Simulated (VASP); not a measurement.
Computed with PBE GGA, VASP's PBE PAW potentials (set 64) (plane waves; VASP 6.6.1).

VASP input:

### INCAR
```
# general
SYSTEM   =  Rh
PREC     =  Accurate
ENCUT    =  480
LREAL    =  .FALSE.
LASPH    =  .TRUE.

# electronic loop
EDIFF    =  1E-7
NELM     =  100
ALGO     =  Normal
LMAXMIX  =  4

# smearing
ISMEAR   =  1
SIGMA    =  0.1

# functional
GGA      =  PE

# ions
ISIF     =  2

# output
LWAVE    =  .FALSE.
LCHARG   =  .FALSE.
```

File KPOINTS:
```
Automatic mesh
0
Gamma
16 16 16
0 0 0
```

File POSCAR:
```
Rh
1
    0.0000000000     1.9115416093     1.9115416093
    1.8828684852     0.0000000000     1.9115416093
    1.8828684852     1.9115416093     0.0000000000
Rh
1
Direct
  0.0000000000   0.0000000000   0.0000000000
```

POTCAR, in this order: Rh_pv (PBE.64 set). Program: vasp_std.

Q: What does the run give for the energy per atom (σ→0), pressure, band gap (on the k-mesh)?

A: 
The energy per atom (σ→0) is -7.251 eV/atom, the band gap (on the k-mesh) is none (metal, semimetal or under 0.01 eV) and the pressure is 5.68 GPa.

### OSZICAR
```
...
DAV:   5    -0.774737270223E+01   -0.13512E-03   -0.13512E-03  8814   0.447E-01    0.101E+01
DAV:   6    -0.727144281030E+01    0.47593E+00   -0.11211E+00  8029   0.157E+01    0.356E+00
DAV:   7    -0.725454415318E+01    0.16899E-01   -0.22784E-02  8671   0.196E+00    0.170E+00
DAV:   8    -0.725106802804E+01    0.34761E-02   -0.37938E-03  7987   0.980E-01    0.195E-01
DAV:   9    -0.725093046468E+01    0.13756E-03   -0.13921E-04  8839   0.194E-01    0.169E-02
DAV:  10    -0.725093439899E+01   -0.39343E-05   -0.34908E-06  8425   0.266E-02    0.258E-03
DAV:  11    -0.725093436759E+01    0.31405E-07   -0.33420E-07  8692   0.836E-03
   1 F= -.72509344E+01 E0= -.72508334E+01  d E =-.302852E-03
```

The compound is Rh in the fcc structure. This cell was strained or had an atom moved on purpose.
